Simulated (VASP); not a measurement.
All values below come from PBE GGA, VASP's PBE PAW potentials (set 64) (plane waves; VASP).

VASP input:

**KPOINTS**
```
Automatic
0
Gamma
7 7 7
0 0 0
```

### POSCAR
```
FeGe
1
    4.7219410000     0.0000000000     0.0000000000
    0.0000000000     4.7219410000     0.0000000000
    0.0000000000     0.0000000000     4.7219410000
Fe Ge
4 4
Direct
  0.1347600000   0.1347600000   0.1347600000
  0.3652400000   0.8652400000   0.6347600000
  0.6347600000   0.3652400000   0.8652400000
  0.8652400000   0.6347600000   0.3652400000
  0.8449700000   0.8449700000   0.8449700000
  0.6550300000   0.1550300000   0.3449700000
  0.3449700000   0.6550300000   0.1550300000
  0.1550300000   0.3449700000   0.6550300000
```

**INCAR**
```
# general
SYSTEM   =  FeGe
PREC     =  Accurate
ENCUT    =  300
LREAL    =  .FALSE.
LASPH    =  .TRUE.

# electronic loop
EDIFF    =  1E-6
NELM     =  100
ALGO     =  Normal
LMAXMIX  =  4

# smearing
ISMEAR   =  -1
SIGMA    =  0.1

# functional
GGA      =  PE

# spin
ISPIN    =  2

# ions
ISIF     =  2

# output
LWAVE    =  .FALSE.
LCHARG   =  .FALSE.
LORBIT   =  11
```

POTCAR, in this order: Fe Ge_d (PBE.64 set). Program: vasp_std. The INCAR's line for the spin-polarised start is left out here.

The run wrote:

OSZICAR:
```
       N       E                     dE             d eps       ncg     rms          rms(c)
DAV:   1     0.762278885848E+03    0.76228E+03   -0.25502E+04  6764   0.280E+03
DAV:   2     0.946602608183E+02   -0.66762E+03   -0.63090E+03  5760   0.659E+02
DAV:   3    -0.462669358673E+02   -0.14093E+03   -0.13171E+03  5800   0.196E+02
DAV:   4    -0.553056751832E+02   -0.90387E+01   -0.88620E+01  6644   0.593E+01
DAV:   5    -0.554814585248E+02   -0.17578E+00   -0.17535E+00  6572   0.884E+00    0.268E+01
DAV:   6    -0.616588253078E+02   -0.61774E+01   -0.60558E+01  6736   0.686E+01    0.325E+01
DAV:   7    -0.517147007473E+02    0.99441E+01   -0.29667E+01  6520   0.517E+01    0.631E+00
DAV:   8    -0.519309072445E+02   -0.21621E+00   -0.24940E+00  6308   0.653E+00    0.339E+00
DAV:   9    -0.518746836941E+02    0.56224E-01   -0.18157E-01  6952   0.313E+00    0.129E+00
DAV:  10    -0.518645627819E+02    0.10121E-01   -0.23642E-02  6808   0.104E+00    0.511E-01
DAV:  11    -0.518636940718E+02    0.86871E-03   -0.38588E-03  7064   0.438E-01    0.199E-01
DAV:  12    -0.518637721062E+02   -0.78034E-04   -0.59775E-04  6144   0.184E-01    0.761E-02
DAV:  13    -0.518637882304E+02   -0.16124E-04   -0.89129E-05  7548   0.595E-02    0.389E-02
DAV:  14    -0.518637931924E+02   -0.49620E-05   -0.27167E-05  6332   0.300E-02    0.150E-02
DAV:  15    -0.518637947339E+02   -0.15415E-05   -0.37985E-06  5260   0.148E-02    0.857E-03
DAV:  16    -0.518637951301E+02   -0.39623E-06   -0.24005E-07  3196   0.459E-03
   1 F= -.51863795E+02 E0= -.51742177E+02  d E =-.243236E+00  mag=     4.6010
```

OUTCAR:
```
------------------------ aborting loop because EDIFF is reached ----------------------------------------
  FORCE on cell =-STRESS in cart. coord.  units (eV):
  Direction    XX          YY          ZZ          XY          YZ          ZX
  --------------------------------------------------------------------------------------
  Total       -4.1061469     -4.1061469     -4.1061469      0.0000000      0.0000000     -0.0000000
  in kB      -62.4860965    -62.4860965    -62.4860965      0.0000000      0.0000000     -0.0000000
  external PRESSURE =     -62.4860965 kB  Pullay stress =       0.0000000 kB
  volume of cell :      105.28
      direct lattice vectors                 reciprocal lattice vectors
     4.721941000  0.000000000  0.000000000     0.211777318  0.000000000  0.000000000
     0.000000000  4.721941000  0.000000000     0.000000000  0.211777318  0.000000000
     0.000000000  0.000000000  4.721941000     0.000000000  0.000000000  0.211777318
 POSITION                                       TOTAL-FORCE (eV/Angst)
 -----------------------------------------------------------------------------------
      0.63633      0.63633      0.63633        -0.030898     -0.030898     -0.030898
      1.72464      4.08561      2.99730         0.030898      0.030898     -0.030898
      2.99730      1.72464      4.08561        -0.030898      0.030898      0.030898
      4.08561      2.99730      1.72464         0.030898     -0.030898      0.030898
      3.98990      3.98990      3.98990        -0.191426     -0.191426     -0.191426
      3.09301      0.73204      1.62893         0.191426      0.191426     -0.191426
      1.62893      3.09301      0.73204        -0.191426      0.191426      0.191426
      0.73204      1.62893      3.09301         0.191426     -0.191426      0.191426
 -----------------------------------------------------------------------------------
    total drift:                                0.000000     -0.000005     -0.000000
  FREE ENERGIE OF THE ION-ELECTRON SYSTEM (eV)
  ---------------------------------------------------
  free  energy   TOTEN  =       -51.8637951301 eV

  energy  without entropy=      -51.6205595017  energy(sigma->0) =      -51.74217732

 total charge

# of ion       s       p       d       tot
------------------------------------------
    1        0.368   0.473   6.415   7.255
    2        0.368   0.473   6.415   7.255
    3        0.368   0.473   6.415   7.255
    4        0.368   0.473   6.415   7.255
    5        1.119   1.209  10.106  12.434
    6        1.119   1.209  10.106  12.434
    7        1.119   1.209  10.106  12.434
    8        1.119   1.209  10.106  12.434
--------------------------------------------------
tot          5.944   6.728  66.084  78.756

 magnetization (x)

# of ion       s       p       d       tot
------------------------------------------
    1       -0.000  -0.007   1.287   1.280
    2       -0.000  -0.007   1.287   1.280
    3       -0.000  -0.007   1.287   1.280
    4       -0.000  -0.007   1.287   1.280
    5       -0.011  -0.070  -0.006  -0.087
    6       -0.011  -0.070  -0.006  -0.087
    7       -0.011  -0.070  -0.006  -0.087
    8       -0.011  -0.070  -0.006  -0.087
--------------------------------------------------
tot         -0.045  -0.305   5.124   4.774
```
(Selected blocks of OUTCAR.)

At this cut-off the stress carries a Pulay error, which pulls relaxed volumes low.  The run has a spin-polarised start.

The structure comes from a computed database's FeGe entry, with the cell scaled away from the entry's size, so the stress and forces aren't those of the entry's own cell; how it stands against other phases isn't given here. The cell was not relaxed at this level. The run is one of a series of settings (KPOINTS 7×7×7 Γ-centred mesh against the base run), some of them coarse on purpose.
